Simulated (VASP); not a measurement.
# Sr3CaTi4O12 (P1) in VASP: single point with PBEsol

Aim: the single point of Sr3CaTi4O12 with PBEsol.

Program: VASP 6.6.1. These are calculated values, not measurements. Logs are shortened: lines on timing, memory, paths and dates and some standing lists are left out, and cuts for length are marked.

## (1) The cell of the first run

The typed cell holds 40 atoms: a = 7.759 Å, b = 7.759 Å, c = 7.759 Å, α = 90.00°, β = 90.00°, γ = 90.00°.

## (2) Single point, PBEsol

The input, INCAR:

```
SYSTEM = Sr3CaTi4O12
PREC = Accurate
ENCUT = 520
EDIFF = 1E-6
ISMEAR = -1
SIGMA = 0.05
LREAL = Auto
LASPH = .TRUE.
NELM = 80
ALGO = Normal
ISIF = 2
LWAVE = .FALSE.
LCHARG = .TRUE.
GGA = PS
LELF = .TRUE.
LVHAR = .TRUE.
ISYM = 0
NBANDS = 186
```

The input, KPOINTS:

```
Automatic mesh
0
Gamma
  1 1 1
  0.25 0.25 0.25
```

The input, POSCAR:

```
Sr3CaTi4O12
1.0
    7.7587648652      0.0000000000      0.0000000000
    0.0000000000      7.7587648652      0.0000000000
    0.0000000000      0.0000000000      7.7587648652
Sr Ca Ti O
6 2 8 24
Direct
    0.9925510000      0.9961760000      0.9980530000
    0.9950700000      0.9966280000      0.4951180000
    0.9936370000      0.4951800000      0.9982890000
    0.9959670000      0.4965880000      0.4943080000
    0.4980580000      0.9960160000      0.4936250000
    0.4984390000      0.4968790000      0.4926880000
    0.4857540000      0.9817610000      0.9857510000
    0.4865960000      0.4810840000      0.9865840000
    0.2473620000      0.2448950000      0.2418380000
    0.2450220000      0.2432850000      0.7456950000
    0.2480430000      0.7431310000      0.2426060000
    0.2457620000      0.7431240000      0.7449470000
    0.7436480000      0.2457620000      0.2425350000
    0.7430510000      0.2431330000      0.7476440000
    0.7423870000      0.7461770000      0.2434140000
    0.7419700000      0.7448340000      0.7473030000
    0.2381630000      0.2810540000      0.0025110000
    0.2726890000      0.2300920000      0.5037650000
    0.2835290000      0.7260510000      0.0027260000
    0.2360170000      0.7742880000      0.5039270000
    0.7741210000      0.2372220000      0.0038600000
    0.7339880000      0.2715520000      0.5054540000
    0.7295950000      0.7794320000      0.0040160000
    0.7707300000      0.7353840000      0.5055950000
    0.0053390000      0.2378910000      0.2696920000
    0.0039160000      0.2747370000      0.7369920000
    0.0053670000      0.7687380000      0.2328170000
    0.0039510000      0.7302380000      0.7741200000
    0.5038550000      0.2759510000      0.2307400000
    0.5028010000      0.2259790000      0.7818510000
    0.5038180000      0.7397520000      0.2754690000
    0.5027210000      0.7810450000      0.7368010000
    0.2759540000      0.0032930000      0.2231390000
    0.2346590000      0.0018700000      0.7809890000
    0.2392260000      0.5032170000      0.2754760000
    0.2810140000      0.5018630000      0.7344300000
    0.7396350000      0.0048860000      0.2730350000
    0.7757900000      0.0034380000      0.7367750000
    0.7695710000      0.5049620000      0.2366310000
    0.7232490000      0.5036140000      0.7788650000
```

Potentials or basis: VASP PAW PBE potentials, release 64 (Sr_sv, Ca_sv, Ti_sv, O).

The run is started by

```bash
cat potpaw_PBE.64/Sr_sv/POTCAR potpaw_PBE.64/Ca_sv/POTCAR potpaw_PBE.64/Ti_sv/POTCAR potpaw_PBE.64/O/POTCAR > POTCAR
mpirun -np 1 vasp_std > vasp.out
```

OUTCAR:

```text
SYSTEM = Sr3CaTi4O12
   PREC = Accurate
   ENCUT = 520
   EDIFF = 1E-6
   ISMEAR = -1
   LREAL = Auto
   LASPH = .TRUE.
   NELM = 80
   ISIF = 2
   GGA = PS
   ISYM = 0

 ion  position               nearest neighbor table
   1  0.993  0.996  0.998-  34 2.52  21 2.52  27 2.54  38 2.63  23 2.64  28 2.70  33 2.81  25 2.82
                            37 2.90  17 2.92  26 2.96  19 3.08  13 3.33  15 3.34  14 3.35   9 3.35
   2  0.995  0.997  0.495-  38 2.53  20 2.54  25 2.56  37 2.63  24 2.67  27 2.70  18 2.82  26 2.86
                            34 2.89  22 2.94  28 2.99  33 3.03  10 3.35  14 3.36  13 3.37   9 3.38
   3  0.994  0.495  0.998-  28 2.52  17 2.52  39 2.54  21 2.63  26 2.65  40 2.70  27 2.80  35 2.87
                            19 2.88  25 2.90  23 3.01  36 3.03  13 3.33  11 3.35  15 3.35   9 3.35
   4  0.996  0.497  0.494-  35 2.54  24 2.55  26 2.55  25 2.66  39 2.66  22 2.68  28 2.83  20 2.85
                            36 2.89  27 2.93  18 2.98  40 3.06  12 3.35  11 3.36  10 3.38  15 3.38
   5  0.498  0.996  0.494-  32 2.52  18 2.52  37 2.54  31 2.61  20 2.66  33 2.72  22 2.82  30 2.86
                            38 2.86  24 2.93  29 2.98  34 3.02  15 3.33  14 3.34  13 3.34  16 3.35
   6  0.498  0.497  0.493-  36 2.52  31 2.53  22 2.53  35 2.62  29 2.66  18 2.71  24 2.81  40 2.82
                            39 2.89  32 2.91  20 2.96  30 3.07  15 3.33  16 3.34  13 3.34  11 3.35
   7  0.486  0.982  0.986-  23 2.46  33 2.46  30 2.47  32 2.48  34 2.52  19 2.53   5 3.82   1 3.83
                             1 3.93   5 3.94
   8  0.487  0.481  0.987-  40 2.45  19 2.47  17 2.48  29 2.48  36 2.53  30 2.54   3 3.83   6 3.84
                             6 3.93   3 3.94
   9  0.247  0.245  0.242-  17 1.88  25 1.89  33 1.89  29 2.01  35 2.02  18 2.04   1 3.35   3 3.35
[... 4 lines left out ...]
                             4 3.36   1 3.37   5 3.38   2 3.40
  12  0.246  0.743  0.745-  20 1.89  28 1.89  36 1.89  32 2.02  19 2.03  34 2.03   4 3.35   6 3.37
                             3 3.38   2 3.38   5 3.39   1 3.40
  13  0.744  0.246  0.243-  21 1.87  29 1.88  37 1.88  39 2.02  25 2.04  22 2.05   1 3.33   3 3.33
                             5 3.34   6 3.34   2 3.37   4 3.38
  14  0.743  0.243  0.748-  38 1.88  30 1.89  22 1.89  21 2.00  26 2.04  40 2.04   5 3.34   1 3.35
                             2 3.36   3 3.37   6 3.38   4 3.40
  15  0.742  0.746  0.243-  31 1.87  23 1.88  39 1.88  37 2.02  24 2.05  27 2.05   6 3.33   5 3.33
                             1 3.34   3 3.35   4 3.38   2 3.38
  16  0.742  0.745  0.747-  32 1.88  24 1.89  40 1.89  23 2.01  38 2.03  28 2.05   6 3.34   5 3.35
                             3 3.37   1 3.37   4 3.38   2 3.39
  17  0.238  0.281  0.003-   9 1.88  10 2.01   8 2.48   3 2.52   1 2.92
  18  0.273  0.230  0.504-  10 1.89   9 2.04   5 2.52   6 2.71   2 2.82   4 2.98
  19  0.284  0.726  0.003-  11 1.89  12 2.03   8 2.47   7 2.53   3 2.88   1 3.08
  20  0.236  0.774  0.504-  12 1.89  11 2.04   2 2.54   5 2.66   4 2.85   6 2.96
  21  0.774  0.237  0.004-  13 1.87  14 2.00   1 2.52   3 2.63
  22  0.734  0.272  0.505-  14 1.89  13 2.05   6 2.53   4 2.68   5 2.82   2 2.94
  23  0.730  0.779  0.004-  15 1.88  16 2.01   7 2.46   1 2.64   3 3.01
  24  0.771  0.735  0.506-  16 1.89  15 2.05   4 2.55   2 2.67   6 2.81   5 2.93
  25  0.005  0.238  0.270-   9 1.89  13 2.04   2 2.56   4 2.66   1 2.82   3 2.90
  26  0.004  0.275  0.737-  10 1.89  14 2.04   4 2.55   3 2.65   2 2.86   1 2.96
  27  0.005  0.769  0.233-  11 1.89  15 2.05   1 2.54   2 2.70   3 2.80   4 2.93
  28  0.004  0.730  0.774-  12 1.89  16 2.05   3 2.52   1 2.70   4 2.83   2 2.99
  29  0.504  0.276  0.231-  13 1.88   9 2.01   8 2.48   6 2.66   5 2.98
  30  0.503  0.226  0.782-  14 1.89  10 2.02   7 2.47   8 2.54   5 2.86   6 3.07
  31  0.504  0.740  0.275-  15 1.87  11 2.00   6 2.53   5 2.61
  32  0.503  0.781  0.737-  16 1.88  12 2.02   7 2.48   5 2.52   6 2.91
  33  0.276  0.003  0.223-   9 1.89  11 2.04   7 2.46   5 2.72   1 2.81   2 3.03
  34  0.235  0.002  0.781-  10 1.89  12 2.03   7 2.52   1 2.52   2 2.89   5 3.02
  35  0.239  0.503  0.275-  11 1.88   9 2.02   4 2.54   6 2.62   3 2.87
  36  0.281  0.502  0.734-  12 1.89  10 2.03   6 2.52   8 2.53   4 2.89   3 3.03
  37  0.740  0.005  0.273-  13 1.88  15 2.02   5 2.54   2 2.63   1 2.90
  38  0.776  0.003  0.737-  14 1.88  16 2.03   2 2.53   1 2.63   5 2.86
  39  0.770  0.505  0.237-  15 1.88  13 2.02   3 2.54   4 2.66   6 2.89
  40  0.723  0.504  0.779-  16 1.89  14 2.04   8 2.45   3 2.70   6 2.82   4 3.06

IMPORTANT INFORMATION: All symmetrisations will be switched off!
NOSYMM: (Re-)initialisation of all symmetry stuff for point group C_1.

----------------------------------------------------------------------------------------

                                     Primitive cell

  volume of cell :     467.0655

  direct lattice vectors                    reciprocal lattice vectors
     7.758764865  0.000000000  0.000000000     0.128886494  0.000000000  0.000000000
     0.000000000  7.758764865  0.000000000     0.000000000  0.128886494  0.000000000
     0.000000000  0.000000000  7.758764865     0.000000000  0.000000000  0.128886494

  length of vectors
     7.758764865  7.758764865  7.758764865     0.128886494  0.128886494  0.128886494

  position of ions in fractional coordinates (direct lattice)
     0.992551000  0.996176000  0.998053000
     0.995070000  0.996628000  0.495118000
[... 100 lines left out ...]
  Shift w.r.t. Gamma in fractional coordinates (k-lattice)
     0.250000000  0.250000000  0.250000000

 Subroutine IBZKPT returns following result:
 ===========================================

 Found      4 irreducible k-points:

 Following reciprocal coordinates:
            Coordinates               Weight
  0.250000  0.250000  0.250000      2.000000
 -0.250000  0.250000  0.250000      2.000000
 -0.250000 -0.250000  0.250000      2.000000
  0.250000 -0.250000  0.250000      2.000000
   k-points           NKPTS =      4   k-points in BZ     NKDIM =      4   number of bands    NBANDS=    186
   number of dos      NEDOS =    301   number of ions     NIONS =     40
   total plane-waves  NPLWV = 216000
   dimension x,y,z NGX =    60 NGY =   60 NGZ =   60
   dimension x,y,z NGXF=   120 NGYF=  120 NGZF=  120
   ions per type =               6   2   8  24
   NGX,Y,Z   is equivalent  to a cutoff of  12.86, 12.86, 12.86 a.u.
   NGXF,Y,Z  is equivalent  to a cutoff of  25.71, 25.71, 25.71 a.u.
 SYSTEM =  Sr3CaTi4O12
   PREC   = accura    normal or accurate (medium, high low for compatibility)
   ISTART =      0    job   : 0-new  1-cont  2-samecut
   ICHARG =      2    charge: 1-file 2-atom 10-const
   ISPIN  =      1    spin polarized calculation?
   LNONCOLLINEAR =      F non collinear calculations
   LSORBIT =      F    spin-orbit coupling
   LASPH  =      T    aspherical Exc in radial PAW
   ENCUT  =  520.0 eV  38.22 Ry    6.18 a.u.  14.43 14.43 14.43*2*pi/ulx,y,z
   NELM   =     80;   NELMIN=  2; NELMDL= -5     # of ELM steps
   EDIFF  = 0.1E-05   stopping-criterion for ELM
   LREAL  =      T    real-space projection
   EDIFFG = 0.1E-04   stopping-criterion for IOM
   NSW    =      0    number of steps for IOM
   IBRION =     -1    ionic relax: 0-MD 1-quasi-New 2-CG
   NFREE  =      0    steps in history (QN), initial steepest desc. (CG)
   ISIF   =      2    stress and relaxation
   ISYM   =      0    0-nonsym 1-usesym 2-fastsym
   POTIM  = 0.5000    time-step for ionic-motion
   TEBEG  =    0.0;   TEEND  =   0.0 temperature during run
   PSTRESS=    0.0 pullay stress
   NELECT =     320.0000    total number of electrons
   NUPDOWN=      -1.0000    fix difference up-down
   EMIN   =  10.00;   EMAX   =-10.00  energy-range for DOS
   EFERMI =   0.00;   METHOD = LEGACY
   ISMEAR =    -1;   SIGMA  =   0.05  broadening in eV -4-tet -1-fermi 0-gaus
   EFERMI_NEDOS =   21; number of points for ismear=-14 and -15
   IALGO  =     38    algorithm
   IMIX   =      4    mixing-type and parameters
     AMIX     =   0.40;   BMIX     =  1.00
     AMIX_MAG =   1.60;   BMIX_MAG =  1.00
  volume/ion in A,a.u.               =      11.68        78.80
  Fermi-wavevector in a.u.,A,eV,Ry     =   1.443219  2.727288 28.339317  2.082881
  Thomas-Fermi vector in A             =   2.561651
   LORBIT       =      0    0 simple, 1 ext, 2 COOP (PROOUT), +10 PAW based schemes
   GGA     = PS    functional components
   LHFCALC =     F    Hartree Fock is set to
   AEXX    =    0.0000 exact exchange contribution
   IVDW    =     0    specifies the selected vdW correction
   LEPSILON=     F    determine dielectric tensor
   LRPA    =     F    only Hartree local field effects (RPA)
 non-spin polarized calculation
  energy-cutoff  :      520.00
  volume of cell :      467.07
 maximum number of plane-waves:     12554
 NGX is ok and might be reduce to    60
   NGX = 29   NGY = 29   NGZ = 29

 number of electron     319.9999958 magnetization

 Free energy of the ion-electron system (eV)
  ---------------------------------------------------
  ext. energy  EPLUGINS =         0.00000000
  ---------------------------------------------------
  free energy    TOTEN  =      -336.38114075 eV

  energy without entropy =     -336.38114075  energy(sigma->0) =     -336.38114075

 E-fermi :   5.0502     XC(G=0): -11.5646

 val. band max:        3.7173458902   @ k =  -0.2500   0.2500   0.2500
 cond. band min:       6.5790570513   @ k =  -0.2500  -0.2500   0.2500
 fundamental gap:      2.8617111612
 Fermi energy:         5.0501963563

 k-point     1 :       0.2500    0.2500    0.2500
  band No.  band energies     occupation
      1     -52.0426      2.00000
      2     -52.0397      2.00000
      3     -52.0247      2.00000
      4     -52.0213      2.00000
      5     -52.0204      2.00000
      6     -52.0186      2.00000
[... 689 lines left out ...]
    171       7.6712      0.00000
    172       7.6789      0.00000
 [bands above 172 left out]

------------------------ aborting loop because EDIFF is reached ----------------------------------------

  FORCE on cell =-STRESS in cart. coord.  units (eV):
  Direction    XX          YY          ZZ          XY          YZ          ZX
  --------------------------------------------------------------------------------------
  -------------------------------------------------------------------------------------
  Total        2.4623182      1.7516810      2.2468321     -0.2044151     -0.1602941     -0.3277806
  in kB        8.4465040      6.0088010      7.7073208     -0.7012064     -0.5498578     -1.1243876
  external PRESSURE =       7.3875419 kB  Pullay stress =       0.0000000 kB

 VOLUME and BASIS-vectors are now :
 -----------------------------------------------------------------------------
  energy-cutoff  :      520.00
  volume of cell :      467.07
      direct lattice vectors                 reciprocal lattice vectors
     7.758764865  0.000000000  0.000000000     0.128886494  0.000000000  0.000000000
     0.000000000  7.758764865  0.000000000     0.000000000  0.128886494  0.000000000
     0.000000000  0.000000000  7.758764865     0.000000000  0.000000000  0.128886494

 POSITION                                       TOTAL-FORCE (eV/Angst)
 -----------------------------------------------------------------------------------
      7.70097      7.72910      7.74366         0.020602      0.013671      0.019009
      7.72051      7.73260      3.84150         0.017261      0.017013      0.023619
      7.70940      3.84199      7.74549         0.023978      0.018068      0.014344
      7.72747      3.85291      3.83522         0.023809      0.015552      0.018339
      3.86431      7.72785      3.82992         0.018543      0.015699      0.025489
      3.86727      3.85517      3.82265         0.018515      0.010989      0.017213
[... 32 lines left out ...]
      5.97092      3.91788      1.83596        -0.028193     -0.063749     -0.014295
      5.61152      3.90742      6.04303        -0.038065     -0.054159     -0.018333
 -----------------------------------------------------------------------------------
    total drift:                               -0.050329     -0.040233     -0.023470

  FREE ENERGIE OF THE ION-ELECTRON SYSTEM (eV)
  ---------------------------------------------------
  free  energy   TOTEN  =      -336.3811407514 eV

  energy  without entropy=     -336.3811407514  energy(sigma->0) =     -336.38114075
```

It used 830 s of CPU time on 1 thread of Intel(R) Xeon(R) Platinum 8488C (Sapphire Rapids) (shared host).

What came out:

| Property | Result |
| --- | --- |
| Free energy | -336.3811 eV |
| Pressure | 0.7 GPa |
| Largest force | 0.161 eV/Å |
| Band gap on the k mesh | 2.86 eV |

Forces on the atoms (eV/Å):
```
Sr   0.021  0.014  0.019
Sr   0.017  0.017  0.024
Sr   0.024  0.018  0.014
Sr   0.024  0.016  0.018
Sr   0.019  0.016  0.025
Sr   0.019  0.011  0.017
Ca   0.016  0.025  0.021
Ca   0.017  0.023  0.016
Ti   0.096  0.063  0.108
Ti   0.089  0.095  0.082
Ti   0.087  0.082  0.102
Ti   0.083  0.096  0.083
Ti   0.081  0.084  0.100
Ti   0.098  0.088  0.093
Ti   0.101  0.078  0.078
Ti   0.109  0.066  0.091
O   -0.012 -0.032 -0.061
O   -0.032 -0.004 -0.061
O   -0.014 -0.021 -0.061
O   -0.019 -0.035 -0.064
O   -0.031 -0.013 -0.075
O   -0.013 -0.037 -0.058
O   -0.038 -0.029 -0.064
O   -0.031 -0.006 -0.059
O   -0.058 -0.010 -0.026
O   -0.061 -0.035 -0.019
O   -0.050 -0.029 -0.010
O   -0.062 -0.002 -0.035
O   -0.069 -0.022 -0.035
O   -0.058 -0.014 -0.009
O   -0.076 -0.011 -0.032
O   -0.061 -0.032 -0.004
O   -0.015 -0.052 -0.038
O   -0.014 -0.055 -0.035
O   -0.025 -0.055 -0.035
O   -0.035 -0.058 -0.013
O   -0.022 -0.068 -0.039
O   -0.036 -0.054 -0.027
O   -0.028 -0.064 -0.014
O   -0.038 -0.054 -0.018
```

Caveat: the PAW data sets were made with another functional, which shifts forces and pressure a little; a shifted mesh leaves out Γ, where band edges can lie.
